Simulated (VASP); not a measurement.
# Cd3Re (Pm-3m) in VASP: further runs, part 2 of 2

VASP 6.6.1.

## 3. Relaxation of volume and atoms at fixed shape, PBEsol

This run uses another cell than the first one, of 19.70 Å³/atom.

Input file INCAR:

```
SYSTEM = Cd3Re
PREC = Accurate
ENCUT = 600
EDIFF = 1E-6
ISMEAR = 0
SIGMA = 0.05
LREAL = .FALSE.
LASPH = .TRUE.
NELM = 80
ALGO = Normal
ISIF = 8
LWAVE = .FALSE.
LCHARG = .FALSE.
GGA = PS
IBRION = 2
NSW = 80
EDIFFG = -0.02
```

Input file KPOINTS:

```
regular mesh
0
G
  5 5 5
  0 0 0
```

Input file POSCAR:

```
Cd3Re
1.0
    4.2875000000      0.0000000000      0.0000000000
    0.0000000000      4.2875000000      0.0000000000
    0.0000000000      0.0000000000      4.2875000000
Cd Re
3 1
Direct
    0.0000000000      0.0000000000      0.0000000000
    0.0000000000      0.5000000000      0.5000000000
    0.5000000000      0.0000000000      0.5000000000
    0.5000000000      0.5000000000      0.0000000000
```

Potentials or basis: VASP PAW PBE potentials, release 64 (Cd, Re).

Launch:

```bash
cat potpaw_PBE.64/Cd/POTCAR potpaw_PBE.64/Re/POTCAR > POTCAR
mpirun -np 1 vasp_std > vasp.out
```

OUTCAR:

```text
SYSTEM = Cd3Re
   PREC = Accurate
   ENCUT = 600
   EDIFF = 1E-6
   ISMEAR = 0
   LREAL = .FALSE.
   LASPH = .TRUE.
   NELM = 80
   ISIF = 8
   GGA = PS
   IBRION = 2
   NSW = 80
   EDIFFG = -0.02

 ion  position               nearest neighbor table
   1  0.000  0.000  0.000-   2 3.03   3 3.03   4 3.03   2 3.03   3 3.03   2 3.03   4 3.03   2 3.03
                             3 3.03   4 3.03   3 3.03   4 3.03
   2  0.000  0.500  0.500-   1 3.03   3 3.03   4 3.03   1 3.03   4 3.03   1 3.03   3 3.03   1 3.03
                             3 3.03   4 3.03   4 3.03   3 3.03
   3  0.500  0.000  0.500-   1 3.03   2 3.03   4 3.03   1 3.03   4 3.03   2 3.03   4 3.03   4 3.03
                             1 3.03   2 3.03   1 3.03   2 3.03
   4  0.500  0.500  0.000-   1 3.03   2 3.03   3 3.03   2 3.03   3 3.03   1 3.03   3 3.03   3 3.03
                             1 3.03   2 3.03   2 3.03   1 3.03

  LATTYP: Found a simple cubic cell.
 ALAT       =     4.2875000000

  Lattice vectors:

 A1 = (   4.2875000000,   0.0000000000,   0.0000000000)
 A2 = (   0.0000000000,   4.2875000000,   0.0000000000)
 A3 = (   0.0000000000,   0.0000000000,   4.2875000000)

Analysis of symmetry for initial positions (statically):
=====================================================================
 Subroutine PRICEL returns:
 Original cell was already a primitive cell.

 Routine SETGRP: Setting up the symmetry group for a
 simple cubic supercell.

[... 166 lines left out ...]
  -------------------------------------------------------------------------------------
  Total       -5.2094271     -5.2094271     -5.2094271      0.0000000      0.0000000      0.0000000
  in kB     -105.8980960   -105.8980960   -105.8980960      0.0000000      0.0000000      0.0000000
  external PRESSURE =    -105.8980960 kB  Pullay stress =       0.0000000 kB
[... 25 lines left out ...]
--------------------------------------- Ionic step        2  -------------------------------------------

 number of electron      43.0000019 magnetization

 E-fermi :   5.3247     XC(G=0): -12.9380

 val. band max:        5.3090050000   @ k =   0.4000   0.2000   0.2000
 cond. band min:       5.3476847959   @ k =   0.4000   0.0000   0.0000
 fundamental gap:      0.0386797959
 Fermi energy:         5.3246649015

 k-point     1 :       0.0000    0.0000    0.0000
  band No.  band energies     occupation
      1      -5.7965      2.00000
      2      -5.3324      2.00000
      3      -5.3324      2.00000
      4      -5.3324      2.00000
      5      -5.2490      2.00000
      6      -4.9855      2.00000
[... 344 lines left out ...]
--------------------------------------- Ionic step        4  -------------------------------------------

 number of electron      42.9999998 magnetization

 Free energy of the ion-electron system (eV)
  ---------------------------------------------------
  ext. energy  EPLUGINS =         0.00000000
  ---------------------------------------------------
  free energy    TOTEN  =       -14.69935086 eV

  energy without entropy =      -14.69167778  energy(sigma->0) =      -14.69551432

 E-fermi :   4.4040     XC(G=0): -12.4118

 val. band max:        4.3975447077   @ k =   0.4000   0.2000   0.2000
 cond. band min:       4.4413473055   @ k =   0.2000   0.0000   0.0000
 fundamental gap:      0.0438025978
 Fermi energy:         4.4039590811

 k-point     1 :       0.0000    0.0000    0.0000
  band No.  band energies     occupation
      1      -6.0300      2.00000
      2      -5.6727      2.00000
      3      -5.6727      2.00000
      4      -5.6727      2.00000
      5      -5.3939      2.00000
      6      -5.3341      2.00000
[... 300 lines left out ...]
  FREE ENERGIE OF THE ION-ELECTRON SYSTEM (eV)
  ---------------------------------------------------
  free  energy   TOTEN  =       -14.6993508597 eV

  energy  without entropy=      -14.6916777805  energy(sigma->0) =      -14.69551432

 reached required accuracy - stopping structural energy minimisation
```

OSZICAR:

```text
N       E                     dE             d eps       ncg     rms          rms(c)
DAV:   1     0.331358115670E+03    0.33136E+03   -0.24419E+04   745   0.203E+03
DAV:   2    -0.134733743339E+01   -0.33271E+03   -0.32806E+03   748   0.546E+02
DAV:   3    -0.150514110516E+02   -0.13704E+02   -0.13325E+02   800   0.158E+02
[... 35 lines left out ...]
DAV:   2    -0.146994935940E+02    0.18570E-02   -0.58187E-03   680   0.989E-01    0.129E-01
DAV:   3    -0.146993672206E+02    0.12637E-03   -0.58160E-04   740   0.264E-01    0.898E-02
DAV:   4    -0.146993560151E+02    0.11205E-04   -0.91212E-05   762   0.976E-02    0.546E-02
DAV:   5    -0.146993507293E+02    0.52858E-05   -0.27358E-05   651   0.558E-02    0.692E-03
DAV:   6    -0.146993508597E+02   -0.13038E-06   -0.60185E-07   268   0.155E-02
   4 F= -.14699351E+02 E0= -.14695514E+02  d E =-.281113E+00
```

Run time: 51 s. Hardware: 1 thread of AMD EPYC 9R45 (Zen 5), shared host; peak memory 0.2 GiB.

Results:

```yaml
Free_energy: -14.6994 eV
Relaxed_volume: 17.78 Å³/atom
Relaxed_cell: a = 4.143 Å, b = 4.143 Å, c = 4.143 Å, α = 90.00°, β = 90.00°, γ = 90.00°
Space_group_after_relaxing_to_0.1_Å: Pm-3m (No. 221)
Energy_gained_by_relaxing: 70.3 meV/atom
Ionic_steps: 4
Pressure_after_relaxing: 0.0 GPa
Band_gap_on_the_k_mesh: zero (an odd number of electrons rules out a gap without spin polarisation)
```

Step by step:
| step | energy change (eV) | largest force (eV/Å) | pressure (GPa) | volume (Å³) |
| --- | --- | --- | --- | --- |
| 1 | 0.0000 | 0.0000 | -10.59 | 78.82 |
| 2 | 0.0033 | 0.0000 | 15.96 | 64.87 |
| 3 | -0.2810 | 0.0000 | -0.27 | 71.28 |
| 4 | -0.2811 | 0.0000 | 0.03 | 71.13 |

Final structure:
```
Cd Re
1.0
     4.14342    0.00000    0.00000
     0.00000    4.14342    0.00000
     0.00000    0.00000    4.14342
Cd Re
3 1
Direct
  0.00000 0.00000 0.00000
  0.00000 0.50000 0.50000
  0.50000 0.00000 0.50000
  0.50000 0.50000 0.00000
```

Caveat: the PAW data sets were made with another functional, which shifts forces and pressure a little; spin-orbit coupling is left out, which moves the levels of the heavy elements.
